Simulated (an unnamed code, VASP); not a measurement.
# Ta4Si (Si/Ta(110)) in two plane-wave programs, part 2 of 2

Aim: how closely do two programs agree when they are given the same cell, functional and k mesh? Of the first pair: The structure shown is the start of the unnamed-code relaxation below; VASP solves that cell, so the two are compared at the walk's first step.

VASP 6.6.1 and the unnamed code.

So far. Step 4 (Side by side): The forces differ by 2.8 meV/Å r.m.s., which is 0.6 % of the r.m.s. force of 0.478 eV/Å (both taken over all components). Where the cell holds vacuum, a pressure given here is an average over it and none of the material. Step 5 (unnamed code: relaxation, PBE): This is the run of step 2 again, met here at its other cell.

**6. VASP: single point, PBE, relaxed atoms in a fixed cell, pair 2**

Level of this step: PBE; plane waves and PAW (Ta_pv, Si) (VASP).

The same cell, functional, mesh and smearing now go to VASP, with its own data sets.

INCAR reads:

```
SYSTEM = Ta4Si
PREC = Accurate
ENCUT = 400
EDIFF = 1E-06
NELM = 120
ISMEAR = -1
SIGMA = 0.1
LREAL = .FALSE.
ALGO = Normal
GGA = PE
NBANDS = 30
LASPH = .TRUE.
LORBIT = 11
LWAVE = .FALSE.
LCHARG = .FALSE.
ISIF = 2
LDIPOL = .TRUE.
IDIPOL = 3
DIPOL = 0.5 0.5 0.499
LVHAR = .TRUE.
GGA_COMPAT = .FALSE.
NELMDL = -8
KPAR = 4
```

POSCAR reads:

```
Ta4Si
1.0
    2.3405234457     -1.6550000000      0.0000000000
    2.3405234457      1.6550000000      0.0000000000
    0.0000000000      0.0000000000     27.3502176349
Ta Si
4 1
Direct
    0.0000000000      0.0000000000      0.3290650232
    0.5000000000      0.5000000000      0.4146410679
    0.9992097479      0.9992097479      0.5002279474
    0.4964453265      0.4964453265      0.5854174705
    0.9401579008      0.9401579008      0.6624052612
```

KPOINTS reads:

```
Automatic mesh
0
Gamma
12 12 1
0 0 0
```

The projector-augmented-wave data sets are Ta_pv and Si (PBE family, release 64).

Started as:

```bash
mpirun -np 4 vasp_std
```

Numbers of over 12 decimals in the logs are rounded to 6 here.

The log of the run:

```text
[... set-up lines as in an earlier step ...]
 entering main loop
       N       E                     dE             d eps       ncg     rms          rms(c)
DAV:   1     0.303949012288E+03    0.30395E+03   -0.24203E+04  3340   0.115E+03
DAV:   2    -0.395979880799E+02   -0.34355E+03   -0.33474E+03  3118   0.325E+02
DAV:   3    -0.538171175483E+02   -0.14219E+02   -0.13512E+02  3328   0.584E+01
DAV:   4    -0.544318526979E+02   -0.61474E+00   -0.60171E+00  3650   0.102E+01
[...]
DAV:  33    -0.510633676236E+02   -0.48475E-05   -0.33791E-07  2032   0.246E-03    0.567E-04
DAV:  34    -0.510633707519E+02   -0.31282E-05   -0.23105E-07  1930   0.176E-03    0.489E-04
DAV:  35    -0.510633712402E+02   -0.48832E-06   -0.51348E-08  1786   0.824E-04
   1 F= -.51063371E+02 E0= -.50965749E+02  d E =-.195244E+00
```

Hardware: 4 MPI ranks of Intel Xeon 6975P-C (Granite Rapids), shared host.

From OUTCAR (step 6):

```text
  Total       -3.1552102     -2.0411161     -0.9420620      0.0000000      0.0000000     -0.0079768
  in kB      -23.8581683    -15.4339297     -7.1234157      0.0000000      0.0000000     -0.0603167
  external PRESSURE =     -15.4718379 kB  Pullay stress =       0.0000000 kB

 POSITION                                       TOTAL-FORCE (eV/Angst)
 -----------------------------------------------------------------------------------
      0.00000      0.00000      9.00000         0.004730      0.000000      0.403181
      2.34052      0.00000     11.34052        -0.004544      0.000000     -0.411646
      4.67735      0.00000     13.68134        -0.000661      0.000000      0.002993
      2.32388      0.00000     16.01130        -0.000883      0.000000     -0.002984
      4.40092      0.00000     18.11693         0.001358      0.000000      0.008456
 -----------------------------------------------------------------------------------
    total drift:                                0.000271      0.000000     -0.000319

  FREE ENERGIE OF THE ION-ELECTRON SYSTEM (eV)
  ---------------------------------------------------
  free  energy   TOTEN  =       -51.0633712402 eV

  energy  without entropy=      -50.8681269527  energy(sigma->0) =      -50.96574910

[... 2 parts as in an earlier step ...]

[... 1 further part left out ...]
[key lines of the parts left out:]
E-fermi :  -0.3513
```

**7. Differences**

What differs besides the data sets and the points named for the pairs above, as far as they apply: the data sets hold 56 valence electrons in the unnamed code (on its default PAW (the set named soft_2) files) and 48 in VASP. Total energies have different zeros and are not compared.

Both answers:

| quantity | unnamed code | VASP | difference |
| --- | --- | --- | --- |
| work function, lower of the two faces (eV) | 4.79 | 4.79 | 0.00 |
| work function, higher of the two faces (eV) | 5.30 | 5.31 | 0.00 |

Forces (eV/Å; atoms numbered as in POSCAR):

| atom | unnamed code x, y, z | VASP x, y, z |
| --- | --- | --- |
| Ta1 | 0.005, 0.000, 0.405 | 0.005, 0.000, 0.403 |
| Ta2 | -0.005, 0.000, -0.405 | -0.005, 0.000, -0.412 |
| Ta3 | -0.001, 0.000, 0.000 | -0.001, 0.000, 0.003 |
| Ta4 | 0.000, 0.000, 0.000 | -0.001, 0.000, -0.003 |
| Si5 | 0.000, 0.000, -0.001 | 0.001, 0.000, 0.008 |

The forces differ by 3.3 meV/Å r.m.s., which is 2.2 % of the r.m.s. force of 0.149 eV/Å (both taken over all components). Where the cell holds vacuum, a pressure given here is an average over it and none of the material.

**8. The unnamed code: relaxation, PBE**

This run makes the geometry at which the two programs are then compared. This pair takes another composition, Ta16Si, with 17 atoms.

The structure compared here is the end of the unnamed-code relaxation.

input.yaml reads:

```yaml
crystal:
  lattice:
    - [4.6810468914, -3.31, 0.0]
    - [4.6810468914, 3.31, 0.0]
    - [0.0, 0.0, 27.3502176349]
  atoms:
    - { symbol: Ta, position: [0.0, 0.0, 0.3290650232] }
    - { symbol: Ta, position: [0.25, 0.25, 0.4146410679] }
    - { symbol: Ta, position: [0.0, 0.0, 0.5003047979] }
    - { symbol: Ta, position: [0.25, 0.25, 0.5825473598] }
    - { symbol: Ta, position: [0.0, 0.5, 0.3290650232] }
    - { symbol: Ta, position: [0.25, 0.75, 0.4146410679] }
    - { symbol: Ta, position: [0.0, 0.5, 0.5003047979] }
    - { symbol: Ta, position: [0.25, 0.75, 0.5825473598] }
    - { symbol: Ta, position: [0.5, 0.0, 0.3290650232] }
    - { symbol: Ta, position: [0.75, 0.25, 0.4146410679] }
    - { symbol: Ta, position: [0.5, 0.0, 0.5003047979] }
    - { symbol: Ta, position: [0.75, 0.25, 0.5825473598] }
    - { symbol: Ta, position: [0.5, 0.5, 0.3290650232] }
    - { symbol: Ta, position: [0.75, 0.75, 0.4146410679] }
    - { symbol: Ta, position: [0.5, 0.5, 0.5003047979] }
    - { symbol: Ta, position: [0.75, 0.75, 0.5825473598] }
    - { symbol: Si, position: [0.42, 0.42, 0.6709349768] }
kpoints:
  mp_grid: { grid: [6, 6, 1] }
hamiltonian:
  xc: pbe
scf:
  occupations: { method: fermi_dirac, width: 0.1 }
  convergence: { dr2_threshold: 1.0e-08 }
efield:
  axis: 3
  dipole_correction: true
  ramp_position: 0.97
  ramp_width: 0.06
relax:
  f_tol: 0.02
  max_steps: 60
  constraints: [{ sites: [0, 1, 4, 5, 8, 9, 12, 13] }]
output:
  dos: { projected: true, e_range: [-8, 4] }
  write_potential: true
  write_density: true
  volumetric_format: npy
  elf: true
```

Started as:

```bash
dft run input.yaml --threads 4 --pin off --max-ram 16384MiB --backend cpu --events-out ev --progress --plain --runs-dir out
```

The log of the run:

```text
[...]
Crystal: 17 atoms, lattice volume = 847.543 Å³
Basis set: ecut = 420 eV, 16623 PW (Γ), exchange–correlation on 80×80×384 points (8 copies of the dense FFT grid, shifted against one another)
Bands: 128, of which v1, the nominal top of the filled ones, is band 106 counted from 1 (105 counted from 0)
Symmetry: 2 space group operations
[...]
- { symbol: Ta, position: [-8.380539506455675e-5, 0.499972, 0.500955] }
    - { symbol: Ta, position: [0.230106, 0.769654, 0.582702] }
[...]
- { symbol: Ta, position: [0.5, 0.5, 0.3290650232] }
    - { symbol: Ta, position: [0.75, 0.75, 0.414641] }
    - { symbol: Ta, position: [0.499931, 0.499931, 0.499858] }
    - { symbol: Ta, position: [0.737354, 0.737354, 0.587678] }
    - { symbol: Si, position: [0.499741, 0.499741, 0.647822] }
[key lines of the parts left out:]
SCF converged after 7 iterations
Free energy (F): -159543.523604 eV
Fermi energy:    3.545825 eV
Dipole field:    D = -0.003960 V/Å  (p = -0.018548 e·Å, saw-weighted, corrected)
Work function:   Φ+ = 4.8911 eV   Φ− = 4.7828 eV
```

The job ended after 6.8 min (4 threads of Arm Neoverse V1, shared host; peak memory 3 GiB).

**9. VASP: single point, PBE, relaxed atoms in a fixed cell, pair 3**

The same cell, functional, mesh and smearing now go to VASP, with its own data sets.

INCAR, as its differences from that of step 6:

```diff
@@ -1,2 +1,2 @@
-SYSTEM = Ta4Si
+SYSTEM = Ta16Si
 PREC = Accurate
@@ -10,3 +10,3 @@
 GGA = PE
-NBANDS = 30
+NBANDS = 111
 LASPH = .TRUE.
@@ -18,3 +18,3 @@
 IDIPOL = 3
-DIPOL = 0.5 0.5 0.499
+DIPOL = 0.5 0.5 0.468
 LVHAR = .TRUE.
```

POSCAR reads:

```
Ta16Si
1.0
    4.6810468914     -3.3100000000      0.0000000000
    4.6810468914      3.3100000000      0.0000000000
    0.0000000000      0.0000000000     27.3502176349
Ta Si
16 1
Direct
    0.0000000000      0.0000000000      0.3290650232
    0.2500000000      0.2500000000      0.4146410679
    0.9999692886      0.9999692886      0.4984446336
    0.2623208460      0.2623208460      0.5876773515
    0.0000000000      0.5000000000      0.3290650232
    0.2500000000      0.7500000000      0.4146410679
    0.9999161946      0.4999723063      0.5009553650
    0.2301056638      0.7696543655      0.5827017651
    0.5000000000      0.0000000000      0.3290650232
    0.7500000000      0.2500000000      0.4146410679
    0.4999723063      0.9999161946      0.5009553650
    0.7696543655      0.2301056638      0.5827017651
    0.5000000000      0.5000000000      0.3290650232
    0.7500000000      0.7500000000      0.4146410679
    0.4999310079      0.4999310079      0.4998575260
    0.7373543316      0.7373543316      0.5876782038
    0.4997411226      0.4997411226      0.6478223023
```

KPOINTS reads:

```
Automatic mesh
0
Gamma
6 6 1
0 0 0
```

Started as:

```bash
mpirun -np 4 vasp_std
```

The log of the run:

```text
[banner, memory and clock lines left out]
running    4 mpi-ranks, on    1 nodes
[...]
|                                                                             |
|               ----> ADVICE to this user running VASP <----                  |
|                                                                             |
|     You have a (more or less) 'large supercell' and for larger cells it     |
|     might be more efficient to use real-space projection operators.         |
|     Therefore, try LREAL= Auto in the INCAR file.                           |
|     Mind: For very accurate calculation, you might also keep the            |
|     reciprocal projection scheme (i.e. LREAL=.FALSE.).                      |
|                                                                             |

 LDA part: xc-table for (Slater+PW92), standard interpolation
 POSCAR, INCAR and KPOINTS ok, starting setup
[...]
entering main loop
       N       E                     dE             d eps       ncg     rms          rms(c)
DAV:   1     0.135559138532E+04    0.13556E+04   -0.90437E+04  3726   0.117E+03
DAV:   2    -0.124309018303E+03   -0.14799E+04   -0.14465E+04  3332   0.347E+02
DAV:   3    -0.196244080294E+03   -0.71935E+02   -0.68321E+02  3564   0.652E+01
DAV:   4    -0.200234382375E+03   -0.39903E+01   -0.39155E+01  3884   0.127E+01
[...]
DAV:  39    -0.186158155089E+03   -0.35013E-05   -0.17676E-07  1996   0.646E-04    0.286E-04
DAV:  40    -0.186158157019E+03   -0.19296E-05   -0.10805E-07  1940   0.584E-04    0.152E-04
DAV:  41    -0.186158157543E+03   -0.52412E-06   -0.41910E-08  1724   0.309E-04
   1 F= -.18615816E+03 E0= -.18577537E+03  d E =-.765572E+00
```

Hardware: 4 MPI ranks of Intel Xeon 6975P-C (Granite Rapids), shared host.

OUTCAR, selected parts (step 9):

```text
  Total       -9.5289414     -8.5991701     -3.7751736      0.0000000      0.0000000      0.0146070
  in kB      -18.0133079    -16.2556879     -7.1365077      0.0000000      0.0000000      0.0276128
  external PRESSURE =     -13.8018345 kB  Pullay stress =       0.0000000 kB

 POSITION                                       TOTAL-FORCE (eV/Angst)
 -----------------------------------------------------------------------------------
      0.00000      0.00000      9.00000         0.000232      0.000000      0.409538
      2.34052      0.00000     11.34052         0.038637      0.000000     -0.360010
      9.36181      0.00000     13.63257        -0.000955      0.000000      0.003388
      2.45587      0.00000     16.07310         0.001142      0.000000     -0.003329
      2.34052      1.65500      9.00000         0.000072      0.000167      0.404472
      4.68105      1.65500     11.34052        -0.000617     -0.072032     -0.456881
      7.02105     -1.65481     13.70124        -0.000579     -0.000781      0.007993
      4.67992      1.78591     15.93702         0.000303      0.005589      0.000350
      2.34052     -1.65500      9.00000         0.000072     -0.000167      0.404472
      4.68105     -1.65500     11.34052        -0.000617      0.072032     -0.456881
      7.02105      1.65481     13.70124        -0.000579      0.000781      0.007993
      4.67992     -1.78591     15.93702         0.000303     -0.005589      0.000350
      4.68105      0.00000      9.00000        -0.000112      0.000000      0.378475
      7.02157      0.00000     11.34052        -0.040008      0.000000     -0.360623
[...]
-----------------------------------------------------------------------------------
    total drift:                                0.000105      0.000000     -0.002741

  FREE ENERGIE OF THE ION-ELECTRON SYSTEM (eV)
  ---------------------------------------------------
  free  energy   TOTEN  =      -186.1581575431 eV

  energy  without entropy=     -185.3925858300  energy(sigma->0) =     -185.77537169

[... 3 further parts left out ...]
[key lines of the parts left out:]
E-fermi :  -0.9354
```

**10. Side by side**

What differs besides the data sets and the points named for the pairs above, as far as they apply: the data sets hold 212 valence electrons in the unnamed code (on its default PAW (the set named soft_2) files) and 180 in VASP. Total energies have different zeros and are not compared.

Both answers:

| quantity | unnamed code | VASP | difference |
| --- | --- | --- | --- |
| work function, lower of the two faces (eV) | 4.78 | 4.78 | 0.00 |
| work function, higher of the two faces (eV) | 4.89 | 4.89 | 0.00 |

Forces on 8 of the 17 atoms, those with the largest forces and the largest differences (eV/Å; atoms numbered as in POSCAR):

| atom | unnamed code x, y, z | VASP x, y, z |
| --- | --- | --- |
| Ta1 | 0.000, 0.000, 0.411 | 0.000, 0.000, 0.410 |
| Ta5 | 0.000, 0.000, 0.406 | 0.000, 0.000, 0.404 |
| Ta6 | -0.001, -0.071, -0.449 | -0.001, -0.072, -0.457 |
| Ta9 | 0.000, 0.000, 0.406 | 0.000, 0.000, 0.404 |
| Ta10 | -0.001, 0.071, -0.449 | -0.001, 0.072, -0.457 |
| Ta13 | 0.000, 0.000, 0.381 | 0.000, 0.000, 0.378 |
| Ta14 | -0.040, 0.000, -0.355 | -0.040, 0.000, -0.361 |
| Si17 | 0.001, 0.000, 0.001 | 0.001, 0.000, 0.020 |

The forces differ by 3.9 meV/Å r.m.s., which is 2.4 % of the r.m.s. force of 0.161 eV/Å (both taken over all components). Where the cell holds vacuum, a pressure given here is an average over it and none of the material.

**11. Results**

```json
{
  "r.m.s. force difference (single point, PBE, start cell, pair 1)": "0.59 % of the r.m.s. force",
  "r.m.s. force difference (single point, PBE, relaxed atoms in a fixed cell, pair 2)": "3.3 meV/Å",
  "r.m.s. force difference (single point, PBE, relaxed atoms in a fixed cell, pair 3)": "3.9 meV/Å"
}
```

What this shows: The r.m.s. force difference is 3.9 meV/Å (single point, PBE, relaxed atoms in a fixed cell, pair 3), within the 12 meV/Å picked in this series as the mark of a large difference. The data sets hold unlike numbers of valence electrons (56 in the unnamed code and 48 in VASP and 212 in the unnamed code and 180 in VASP), so part of the differences may come from the potentials. 1 further pair of this series is not shown here. How closely two codes agree says nothing of how well the functional describes the real material.

[Lines on the potential files, build, host, timing and source positions are cut from VASP's logs without a mark.]

[Logs are printed without paths, hosts, clocks, repeated set-up lines and the standing remarks that a program may print on its own settings, such as how far it seeks lower states.]

[Hosts, paths, dates, database ids (printed as entryN), source tags and the programs' standing remarks are cut or masked in the printed files.]

[VASP runs that did not converge can be left out without a line of their own.]
